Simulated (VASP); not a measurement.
Computed with PBEsol GGA, VASP's PBE PAW potentials (set 64) (plane waves; VASP).

Input for VASP

POSCAR:
```
SrSe
1.0
  0.0000000000   3.4020000000   3.4020000000
  3.4020000000   0.0000000000   3.4020000000
  3.4020000000   3.4020000000   0.0000000000
Sr Se
1 1
Direct
  0.0000000000   0.0000000000   0.0000000000
  0.5000000000   0.5000000000   0.5000000000
```

**INCAR**
```
SYSTEM  =  SrSe
PREC  =  Accurate; ENCUT  =  400; LREAL  =  .FALSE.
LASPH  =  .TRUE.
EDIFF  =  1E-6; NELM  =  100; ALGO  =  Normal
LMAXMIX  =  4
ISMEAR  =  0; SIGMA  =  0.05
GGA  =  PS
IBRION  =  2; NSW  =  60; ISIF  =  3
EDIFFG  =  -0.01
LWAVE  =  .FALSE.; LCHARG  =  .FALSE.
```

### KPOINTS
```
Automatic mesh
0
Gamma
6 6 6
0 0 0
```

POTCAR, in this order: Sr_sv Se (PBE.64 set). Program: vasp_std.

What VASP printed:

**OSZICAR**
```
       N       E                     dE             d eps       ncg     rms          rms(c)
DAV:   1     0.691935939730E+02    0.69194E+02   -0.61627E+03   384   0.949E+02
DAV:   2    -0.469210048286E+01   -0.73886E+02   -0.68824E+02   492   0.185E+02
DAV:   3    -0.945349505298E+01   -0.47614E+01   -0.47286E+01   516   0.461E+01
DAV:   4    -0.967119677810E+01   -0.21770E+00   -0.21750E+00   612   0.927E+00
DAV:   5    -0.967275352390E+01   -0.15567E-02   -0.15567E-02   500   0.981E-01    0.101E+01
DAV:   6    -0.931928137726E+01    0.35347E+00   -0.76312E-01   452   0.401E+00    0.652E+00
DAV:   7    -0.930860411801E+01    0.10677E-01   -0.35546E-01   588   0.309E+00    0.261E+00
DAV:   8    -0.930998266665E+01   -0.13785E-02   -0.48837E-02   456   0.125E+00    0.428E-01
DAV:   9    -0.930955914846E+01    0.42352E-03   -0.28268E-03   488   0.301E-01    0.152E-01
DAV:  10    -0.930996664404E+01   -0.40750E-03   -0.52172E-04   496   0.134E-01    0.409E-02
DAV:  11    -0.930998352608E+01   -0.16882E-04   -0.10212E-04   476   0.546E-02    0.118E-02
DAV:  12    -0.930998776523E+01   -0.42392E-05   -0.11090E-05   500   0.236E-02    0.130E-02
DAV:  13    -0.930998783750E+01   -0.72271E-07   -0.48858E-07   348   0.424E-03
   1 F= -.93099878E+01 E0= -.93099878E+01  d E =-.930999E+01
       N       E                     dE             d eps       ncg     rms          rms(c)
DAV:   1    -0.158854514502E+02   -0.65755E+01   -0.14095E+02   432   0.928E+01    0.325E+01
DAV:   2    -0.109483292414E+02    0.49371E+01   -0.75045E+00   392   0.237E+01    0.634E+00
DAV:   3    -0.979380674774E+01    0.11545E+01   -0.33802E+00   684   0.116E+01    0.578E+00
DAV:   4    -0.978475078754E+01    0.90560E-02   -0.39496E-01   700   0.403E+00    0.252E+00
DAV:   5    -0.982747109526E+01   -0.42720E-01   -0.13793E-01   644   0.215E+00    0.864E-01
DAV:   6    -0.983233665366E+01   -0.48656E-02   -0.53066E-03   584   0.597E-01    0.130E-01
DAV:   7    -0.983247031241E+01   -0.13366E-03   -0.53195E-04   724   0.162E-01    0.836E-02
DAV:   8    -0.983243570409E+01    0.34608E-04   -0.48219E-05   628   0.434E-02    0.271E-02
DAV:   9    -0.983243397938E+01    0.17247E-05   -0.91314E-06   604   0.189E-02    0.632E-03
DAV:  10    -0.983243345801E+01    0.52137E-06   -0.31272E-07   280   0.567E-03
   2 F= -.98324335E+01 E0= -.98324335E+01  d E =-.522446E+00
       N       E                     dE             d eps       ncg     rms          rms(c)
DAV:   1    -0.986151291961E+01   -0.29079E-01   -0.62416E-01   444   0.626E+00    0.123E+00
DAV:   2    -0.984173084076E+01    0.19782E-01   -0.49383E-02   500   0.184E+00    0.561E-01
DAV:   3    -0.983494635961E+01    0.67845E-02   -0.17960E-02   644   0.911E-01    0.447E-01
DAV:   4    -0.983527298552E+01   -0.32663E-03   -0.84795E-04   732   0.188E-01    0.242E-01
DAV:   5    -0.983550747562E+01   -0.23449E-03   -0.12444E-03   644   0.199E-01    0.279E-02
DAV:   6    -0.983549709586E+01    0.10380E-04   -0.28603E-05   584   0.402E-02    0.180E-02
DAV:   7    -0.983549624180E+01    0.85406E-06   -0.27090E-06   424   0.807E-03
   3 F= -.98354962E+01 E0= -.98354962E+01  d E =-.525508E+00
```

OUTCAR:
```
------------------------ aborting loop because EDIFF is reached ----------------------------------------
  FORCE on cell =-STRESS in cart. coord.  units (eV):
  Direction    XX          YY          ZZ          XY          YZ          ZX
  --------------------------------------------------------------------------------------
  Total       -0.0142047     -0.0142047     -0.0142047      0.0000000      0.0000000     -0.0000000
  in kB       -0.3806303     -0.3806303     -0.3806303      0.0000000      0.0000000     -0.0000000
  external PRESSURE =      -0.3806303 kB  Pullay stress =       0.0000000 kB
  volume of cell :       59.79
      direct lattice vectors                 reciprocal lattice vectors
     0.000000000  3.103625339  3.103625339    -0.161101920  0.161101920  0.161101920
     3.103625339  0.000000000  3.103625339     0.161101920 -0.161101920  0.161101920
     3.103625339  3.103625339 -0.000000000     0.161101920  0.161101920 -0.161101920
 POSITION                                       TOTAL-FORCE (eV/Angst)
 -----------------------------------------------------------------------------------
      0.00000      0.00000      0.00000         0.000000      0.000000     -0.000000
      3.10363      3.10363      3.10363        -0.000000     -0.000000      0.000000
 -----------------------------------------------------------------------------------
    total drift:                                0.000000     -0.000000     -0.000000
  FREE ENERGIE OF THE ION-ELECTRON SYSTEM (eV)
  ---------------------------------------------------
  free  energy   TOTEN  =        -9.8354962418 eV

  energy  without entropy=       -9.8354962418  energy(sigma->0) =       -9.83549624

 reached required accuracy - stopping structural energy minimisation
```
(Selected blocks of OUTCAR.)

**CONTCAR**
```
SrSe
   1.00000000000000
     0.0000000000000000    3.1036253394266846    3.1036253394266846
     3.1036253394266846    0.0000000000000000    3.1036253394266846
     3.1036253394266846    3.1036253394266846   -0.0000000000000000
  Sr              Se
     1     1
Direct
     0.0000000000000000    0.0000000000000000    0.0000000000000000
     0.5000000000000000    0.5000000000000000    0.5000000000000000
```

Energy and stress use the plane-wave basis of the starting cell.

The structure was generated: SrSe was put into the rock salt type (Fm-3m), which need not be its known phase. This run relaxes it. Symmetry was kept, so distortions that lower it aren't found.
